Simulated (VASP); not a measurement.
# Lanthanum: phonons from a supercell

Aim: the phonon dispersion and thermal properties of Lanthanum. The start is a cell from a database of measured crystal structures.

Program: VASP 6.6.1. Level of theory: PBEsol; plane waves and PAW (La). Results are calculated unless marked as measured.

### 1. The structure

It takes space group P6_3/mmc (No. 194, hexagonal). The conventional cell has a = 3.770 Å, b = 3.770 Å, c = 12.159 Å, α = 90.00°, β = 90.00°, γ = 120.00°. Nearest to La lie 12 La at 3.74 to 3.77 Å. La has 12 La at 3.74 to 3.77 Å nearest.

### 2. Relax the host

Cell and atoms are relaxed first, so that later runs start from this functional's own cell.

Input file INCAR:

```
SYSTEM = La
PREC = Accurate
ENCUT = 350
EDIFF = 1E-06
NELM = 120
ISMEAR = 1
SIGMA = 0.15
LREAL = .FALSE.
ALGO = Normal
GGA = PS
NBANDS = 28
LASPH = .TRUE.
LORBIT = 11
LWAVE = .FALSE.
LCHARG = .FALSE.
KPAR = 4
IBRION = 2
NSW = 40
ISIF = 3
EDIFFG = -0.02
POTIM = 0.4
```

Input file POSCAR:

```
La
1.0
    3.7700000000      0.0000000000      0.0000000000
   -1.8850000000      3.2649157723      0.0000000000
    0.0000000000      0.0000000000     12.1590000000
La
4
Direct
    0.6666666667      0.3333333333      0.2500000000
    0.3333333333      0.6666666667      0.7500000000
    0.0000000000      0.0000000000      0.5000000000
    0.0000000000      0.0000000000      0.0000000000
```

Input file KPOINTS:

```
Automatic mesh
0
Gamma
7 7 2
0 0 0
```

PAW data sets: La (PBE family, release 64).

Started as:

```
$ mpirun -np 4 vasp_std
```

Log:

```text
[banner, memory and clock lines left out]
running    4 mpi-ranks, on    1 nodes
 distrk:  each k-point on    1 cores,    4 groups
 distr:  one band on    1 cores,    1 groups

 POSCAR found type information on POSCAR La
 POSCAR found :  1 types and       4 ions
|                                                                             |
|               ----> ADVICE to this user running VASP <----                  |
|                                                                             |
|     You enforced a specific xc type in the INCAR file but a different       |
|     [... a line on the potential file left out ...]
|     I HOPE YOU KNOW WHAT YOU ARE DOING!                                     |
|                                                                             |

 LDA part: xc-table for (Slater+PW92), standard interpolation
 POSCAR, INCAR and KPOINTS ok, starting setup
 FFT: planning ... GRIDC
 FFT: planning ... GRID_SOFT
 FFT: planning ... GRID
 WAVECAR not read
 entering main loop
       N       E                     dE             d eps       ncg     rms          rms(c)
DAV:   1     0.518118607115E+03    0.51812E+03   -0.11624E+04   904   0.156E+03
DAV:   2     0.807663701668E+02   -0.43735E+03   -0.43034E+03  1328   0.410E+02
DAV:   3    -0.904565095592E+01   -0.89812E+02   -0.88456E+02  1552   0.237E+02
DAV:   4    -0.194753742877E+02   -0.10430E+02   -0.10068E+02  1688   0.764E+01
DAV:   5    -0.211703203719E+02   -0.16949E+01   -0.16552E+01  1784   0.297E+01    0.450E+00
DAV:   6    -0.213353057207E+02   -0.16499E+00   -0.23458E+00  1720   0.112E+01    0.218E+00
DAV:   7    -0.213294596515E+02    0.58461E-02   -0.30376E-01  1776   0.384E+00    0.615E-01
DAV:   8    -0.213301497745E+02   -0.69012E-03   -0.43628E-02  1752   0.137E+00    0.198E-01
DAV:   9    -0.213307793645E+02   -0.62959E-03   -0.59331E-03  1744   0.480E-01    0.153E-01
DAV:  10    -0.213310670879E+02   -0.28772E-03   -0.12825E-03  1600   0.212E-01    0.837E-02
DAV:  11    -0.213311958124E+02   -0.12872E-03   -0.43972E-04  1648   0.122E-01    0.244E-02
DAV:  12    -0.213312102394E+02   -0.14427E-04   -0.81629E-05  1456   0.578E-02    0.755E-03
DAV:  13    -0.213312111102E+02   -0.87083E-06   -0.14424E-05  1408   0.261E-02    0.464E-03
DAV:  14    -0.213312126168E+02   -0.15066E-05   -0.37243E-06  1136   0.198E-02    0.808E-04
DAV:  15    -0.213312110789E+02    0.15379E-05   -0.55365E-07   760   0.154E-02    0.148E-03
DAV:  16    -0.213312117590E+02   -0.68010E-06   -0.45332E-07   736   0.101E-02
   1 F= -.21331212E+02 E0= -.21330034E+02  d E =-.213312E+02
 curvature:   0.00 expect dE= 0.000E+00 dE for cont linesearch  0.000E+00
 trial: gam= 0.00000 g(F)=  0.459E-47 g(S)=  0.144E+00 ort = 0.000E+00 (trialstep = 0.100E+01)
 search vector abs. value=  0.144E+00
 bond charge predicted
       N       E                     dE             d eps       ncg     rms          rms(c)
DAV:   1    -0.224482691223E+02   -0.11171E+01   -0.34287E+01  1160   0.460E+01    0.484E+00
DAV:   2    -0.217270017586E+02    0.72127E+00   -0.31717E+00  1476   0.177E+01    0.259E+00
DAV:   3    -0.214169741372E+02    0.31003E+00   -0.18502E+00  1272   0.106E+01    0.758E-01
DAV:   4    -0.214199902584E+02   -0.30161E-02   -0.23783E-01  1552   0.445E+00    0.229E-01
DAV:   5    -0.214254150959E+02   -0.54248E-02   -0.32446E-02  1632   0.116E+00    0.294E-01
DAV:   6    -0.214270321185E+02   -0.16170E-02   -0.64523E-03  1744   0.454E-01    0.241E-01
DAV:   7    -0.214270329883E+02   -0.86979E-06   -0.43200E-03  1472   0.533E-01    0.396E-02
DAV:   8    -0.214270237039E+02    0.92844E-05   -0.26148E-04  1616   0.133E-01    0.248E-02
DAV:   9    -0.214270376964E+02   -0.13992E-04   -0.39716E-05  1480   0.449E-02    0.141E-02
DAV:  10    -0.214270473081E+02   -0.96118E-05   -0.10823E-05  1328   0.251E-02    0.606E-03
DAV:  11    -0.214270494849E+02   -0.21767E-05   -0.21207E-06   856   0.151E-02    0.237E-03
DAV:  12    -0.214270486863E+02    0.79859E-06   -0.79515E-07   688   0.170E-02
   2 F= -.21427049E+02 E0= -.21424717E+02  d E =-.958369E-01
[...]
3 F= -.21436817E+02 E0= -.21434534E+02  d E =-.105605E+00
[...]
4 F= -.21436910E+02 E0= -.21434652E+02  d E =-.105698E+00
[...]
5 F= -.21437467E+02 E0= -.21435517E+02  d E =-.557197E-03
 trial-energy change:   -0.000557  1 .order   -0.000530   -0.000704   -0.000355
 step:   1.7178(harm=  2.1938)  dis= 0.00000  next Energy=   -21.437576 (dE=-0.666E-03)
 bond charge predicted
       N       E                     dE             d eps       ncg     rms          rms(c)
DAV:   1    -0.214382947047E+02   -0.82781E-03   -0.54929E-02  1312   0.394E+00    0.117E-01
DAV:   2    -0.214378193237E+02    0.47538E-03   -0.17791E-03  1600   0.442E-01    0.614E-02
DAV:   3    -0.214376513103E+02    0.16801E-03   -0.81025E-04  1696   0.271E-01    0.149E-02
DAV:   4    -0.214376515006E+02   -0.19027E-06   -0.43658E-05  1504   0.572E-02    0.898E-03
DAV:   5    -0.214376515315E+02   -0.30886E-07   -0.20481E-06   856   0.157E-02
   6 F= -.21437652E+02 E0= -.21435883E+02  d E =-.741373E-03
 curvature:  -0.90 expect dE=-0.456E-04 dE for cont linesearch -0.441E-04
 trial: gam=-0.20030 g(F)=  0.214E-46 g(S)=  0.506E-04 ort = 0.179E-03 (trialstep = 0.121E+01)
 search vector abs. value=  0.517E-05
 reached required accuracy - stopping structural energy minimisation
```

The job ended after 63 s (4 MPI ranks of AMD EPYC 7R43, shared host; peak memory 0.78 GiB).

The logs omit lines about the potential files and the build; timing stands in the text.

From OUTCAR (step 2):

```text
ion  position               nearest neighbor table
   1  0.667  0.333  0.250-
   2  0.333  0.667  0.750-
   3  0.000  0.000  0.500-
   4  0.000  0.000  0.000-

  LATTYP: Found a hexagonal cell.
 ALAT       =     3.7700000000
 C/A-ratio  =     3.2251989390

 Subroutine GETGRP returns: Found 24 space group operations
 (whereof 12 operations were pure point group operations)

The static configuration has the point symmetry D_3d.
 The point group associated with its full space group is D_6h.

 Found     16 irreducible k-points:

   k-points           NKPTS =     16   k-points in BZ     NKDIM =     16   number of bands    NBANDS=     28

   dimension x,y,z NGX =    24 NGY =   24 NGZ =   80
   dimension x,y,z NGXF=    48 NGYF=   48 NGZF=  160

   ENCUT  =  350.0 eV  25.72 Ry    5.07 a.u.   5.75  5.75 18.55*2*pi/ulx,y,z

   NELECT =      44.0000    total number of electrons

 k-points in reciprocal lattice and weights: Automatic mesh
   0.00000000  0.00000000  0.00000000       0.010
   0.14285714  0.00000000  0.00000000       0.061
   0.28571429  0.00000000  0.00000000       0.061
   0.42857143  0.00000000  0.00000000       0.061
   0.14285714  0.14285714  0.00000000       0.061
   0.28571429  0.14285714  0.00000000       0.122
   0.42857143  0.14285714  0.00000000       0.061
   0.28571429  0.28571429  0.00000000       0.061
   0.00000000  0.00000000  0.50000000       0.010
[...]
0.42857143  0.14285714  0.50000000       0.061
   0.28571429  0.28571429  0.50000000       0.061

 average (electrostatic) potential at core
       1 -95.3345       2 -95.3345       3 -95.3145       4 -95.3145

 E-fermi :   8.5840

 k-point     1 :       0.0000    0.0000    0.0000
  band No.  band energies     occupation
    ...
     16      -6.9075      2.00000
     17       5.4095      2.00000
     18       6.7154      2.00000
     19       6.7588      2.00000
     20       6.7637      2.00000
     21       9.1505     -0.00000
     22       9.2836     -0.00000
     23       9.8510     -0.00000
     24       9.8977     -0.00000
     25       9.8977     -0.00000
    ...

 k-point     2 :       0.1429    0.0000    0.0000
  band No.  band energies     occupation
    ...
     17       5.9885      2.00000
     18       7.1913      2.00000
     19       7.2814      2.00000
     20       7.3199      2.00000
     21       8.5360      1.51268
     22       8.8338     -0.04014
     23       9.0125     -0.00041
     24       9.0779     -0.00003
     25       9.2793     -0.00000
     26       9.8660     -0.00000
    ...

 k-point     3 :       0.2857    0.0000    0.0000
  band No.  band energies     occupation
    ...
     18       7.1801      2.00000
     19       7.2101      2.00000
     20       7.7873      2.00000
     21       8.0941      2.00004
     22       8.1353      2.00020
     23       8.9151     -0.00774
     24       9.1374     -0.00000
     25       9.3695     -0.00000
     26       9.7988     -0.00000
     27       9.9034     -0.00000
    ...

  Total       -0.0211072     -0.0211072      0.0659654      0.0000000      0.0000000      0.0000000
  in kB       -0.2481002     -0.2481002      0.7753768      0.0000000      0.0000000      0.0000000
  external PRESSURE =       0.0930588 kB  Pullay stress =       0.0000000 kB

  energy-cutoff  :      350.00
  volume of cell :      136.31
      direct lattice vectors                 reciprocal lattice vectors
     3.641624582  0.000000000  0.000000000     0.274602716  0.158541952 -0.000000000
    -1.820812291  3.153739399 -0.000000000     0.000000000  0.317083904 -0.000000000
     0.000000000  0.000000000 11.868419840     0.000000000  0.000000000  0.084257215

 POSITION                                       TOTAL-FORCE (eV/Angst)
 -----------------------------------------------------------------------------------
      1.82081      1.05125      2.96710         0.000000      0.000000      0.000000
     -0.00000      2.10249      8.90131         0.000000     -0.000000     -0.000000
      1.82081      3.15374      5.93421        -0.000000      0.000000      0.000000
      1.82081      3.15374     -0.00000        -0.000000     -0.000000      0.000000
 -----------------------------------------------------------------------------------
    total drift:                                0.000000     -0.000000     -0.000000

  FREE ENERGIE OF THE ION-ELECTRON SYSTEM (eV)
  ---------------------------------------------------
  free  energy   TOTEN  =       -21.4376515315 eV

  energy  without entropy=      -21.4323472801  energy(sigma->0) =      -21.43588345

 reached required accuracy - stopping structural energy minimisation

 total charge
# of ion       s       p       d       f       tot
--------------------------------------------------
    1        2.103   5.527   0.948   0.090   8.668
    2        2.103   5.527   0.948   0.090   8.668
    3        2.100   5.518   0.956   0.102   8.676
    4        2.100   5.518   0.956   0.102   8.676
--------------------------------------------------
tot          8.406  22.090   3.808   0.383  34.688

[... 3 further parts left out ...]
```

CONTCAR:

```
La
   1.00000000000000
     3.6416245815246633    0.0000000000000000    0.0000000000000000
    -1.8208122907623316    3.1537393986755728   -0.0000000000000000
     0.0000000000000000    0.0000000000000000   11.8684198395619607
  La
     4
Direct
     0.6666666667000030    0.3333333332999970    0.2500000000000000
     0.3333333332999970    0.6666666667000030    0.7500000000000000
     1.0000000000000000    1.0000000000000000    0.5000000000000000
     1.0000000000000000    1.0000000000000000    0.0000000000000000
```

The k-mesh is coarse for a metal. The PAW data sets were made with PBE, which is usual practice but a small mismatch for other functionals. After so large a change of volume the plane waves of the start cell no longer fit, so the final stress carries a basis-set error. The run keeps the 24 symmetry operations of its start, so it cannot find a distortion of lower symmetry.

Step by step:

```csv
step,energy less that of the first step (eV),largest force (eV/Å),pressure (GPa),volume (Å³)
1,0.0000,0.0000,-2.38,149.66
2,-0.0958,0.0000,-0.77,140.23
3,-0.1056,0.0000,-0.07,136.69
4,-0.1057,0.0000,0.02,136.30
5,-0.1063,0.0000,0.01,136.30
6,-0.1064,0.0000,0.01,136.31
```

```csv
"conventional cell, symmetrised",before,after,change
a (Å),3.770,3.642,-3.4 %
b (Å),3.770,3.642,-3.4 %
c (Å),12.159,11.868,-2.4 %
volume (Å³/atom),37.42,34.08,-8.9 %
```

The relaxed structure:

```
La
1.0
     3.64162    0.00000    0.00000
    -1.82081    3.15374    0.00000
     0.00000    0.00000   11.86842
La
4
Direct
  0.66667 0.33333 0.25000
  0.33333 0.66667 0.75000
  0.00000 0.00000 0.50000
  0.00000 0.00000 0.00000
```

Numbers from this step:

| Property | Result |
| --- | --- |
| electronic cycles | 56 |
| electrons | 44 |
| free energy (TOTEN) | -21.44 eV |
| energy at zero smearing | -21.44 eV |
| Fermi energy | 8.584 eV |
| pressure | 0.009306 GPa |
| labelled metallic, from the levels on this mesh | yes |

The run ended after 6 ionic steps, 0.106 eV below its first step, once forces and stress met EDIFFG = -0.02.

(Part 1 of 5 ends here.)

[Lines on the potential files, build, host, timing and source positions are cut from VASP's logs without a mark.]

[Logs are printed without paths, hosts, clocks, repeated set-up lines and the standing remarks that a program may print on its own settings, such as how far it seeks lower states.]

[Hosts, paths, dates, database ids (printed as entryN), source tags and the programs' standing remarks are cut or masked in the printed files.]

[Runs that stopped without an error message from VASP are left out.]
